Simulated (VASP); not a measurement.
MoTe$_{2}$ (2H layered) is relaxed at rising pressure, each step from the one before. Symmetry mostly holds the structure type, and other phases were not tried. The mesh follows the cell, and a change of mesh leaves a small step in the series.

Input:

```cif
data_Mo2Te4
_chemical_formula_sum 'Te4 Mo2'
_space_group_name_H-M_alt 'P 1'
_space_group_IT_number 1
_cell_length_a 3.49383
_cell_length_b 3.49383
_cell_length_c 13.98122
_cell_angle_alpha 90.000
_cell_angle_beta 90.000
_cell_angle_gamma 120.000
loop_
_space_group_symop_operation_xyz
  'x, y, z'
loop_
_atom_site_label
_atom_site_type_symbol
_atom_site_fract_x
_atom_site_fract_y
_atom_site_fract_z
_atom_site_occupancy
Te1 Te 0.33333 0.66667 0.87933 1
Te2 Te 0.66667 0.33333 0.37933 1
Te3 Te 0.66667 0.33333 0.12067 1
Te4 Te 0.33333 0.66667 0.62067 1
Mo1 Mo 0.33333 0.66667 0.25000 1
Mo2 Mo 0.66667 0.33333 0.75000 1
```

The numbers are results of PBEsol GGA, VASP's PBE PAW potentials (set 64) (plane waves; VASP), not measurements. Run with 500 eV cut-off, 7×7×2 Γ-centred mesh, Gaussian smearing of 0.050 eV (from 20 GPa up, first-order Methfessel–Paxton smearing of 0.1 eV), potentials Te Mo_sv.

Without a dispersion term in the relaxation, distances and binding between the weakly bound layers, chains or molecules are unreliable, and so is what depends on them.

| P (GPa) | V (Å³/atom) | H − H(0) (eV/atom) | space group | k-mesh |
|---|---|---|---|---|
| 0 | 24.63 | 0.000 | P6_3/mmc | 7×7×2 |
| 5 | 22.45 | 0.730 | P6_3/mmc | 8×8×2 |
| 10 | 21.25 | 1.412 | P6_3/mmc | 8×8×2 |
| 20 | 19.57 | 2.681 | P6_3/mmc | 11×11×3 |
| 30 | 18.51 | 3.869 | P6_3/mmc | 11×11×3 |
| 45 | 17.34 | 5.544 | P6_3/mmc | 11×11×3 |

Pressures at which the relaxation failed are left out.
